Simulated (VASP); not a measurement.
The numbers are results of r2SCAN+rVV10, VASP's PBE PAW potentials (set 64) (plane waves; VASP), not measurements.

Input for VASP

KPOINTS:
```
kpoints
0
gamma
  9 9 9
0 0 0
```

INCAR:
```
SYSTEM  =  Rb
PREC  =  Accurate; ENCUT  =  520; LREAL  =  .FALSE.
LASPH  =  .TRUE.
EDIFF  =  1E-7; NELM  =  100; ALGO  =  Normal
LMAXMIX  =  4; LMIXTAU  =  .TRUE.
ISMEAR  =  1; SIGMA  =  0.1
METAGGA  =  R2SCAN; LUSE_VDW  =  .TRUE.; BPARAM  =  11.95
CPARAM  =  0.0093
ISIF  =  2
LWAVE  =  .FALSE.; LCHARG  =  .FALSE.
```

**POSCAR**
```
Rb
1
   -2.8743851968     2.8743851968     2.8743851968
    2.8743851968    -2.8743851968     2.8743851968
    2.8743851968     2.8743851968    -2.8743851968
Rb
1
Direct
  0.0000000000   0.0000000000   0.0000000000
```

POTCAR, in this order: Rb_sv (PBE.64 set). Program: vasp_std.

Question: What will the output report for the number of irreducible k-points (NKPTS), largest plane-wave count, number of space-group operations, FFT grid (NGX, NGY, NGZ)?

Answer: 
* **number of irreducible k-points (NKPTS)**: 35
* **largest plane-wave count**: 2587
* **number of space-group operations**: 48
* **FFT grid (NGX, NGY, NGZ)**: 40 × 40 × 40

The compound is Rb in the bcc structure. This cell is one point of a volume scan, at 1.03 of the reference volume.
